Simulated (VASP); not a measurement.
A 63-atom supercell of GaP (zinc blende) holds Ga vacancy in charge state +2. It is relaxed twice, with the total moment held at 1 and at 3 μB. Level of theory: PBE GGA, VASP's PBE PAW potentials (set 64) (plane waves; VASP). Numerical set-up: PREC = Normal, LREAL = Auto, ISYM = 0, NELECT = 251.0, EDIFF = 1E-5, 400 eV cut-off, 1×1×1 Γ-centred mesh, Gaussian smearing of 0.050 eV, potentials Ga P.

The cell is charged, with a uniform compensating background. The supercell is sampled at Γ alone, which is coarse: total energies, pressure and levels can be off, energies of defects by several tenths of an eV.

Task: Which spin state lies lower, and by how much?

Result: The state with 1 μB lies lower, by 0.35 eV.

The cell is a supercell with a defect, built from GaP (zinc blende).
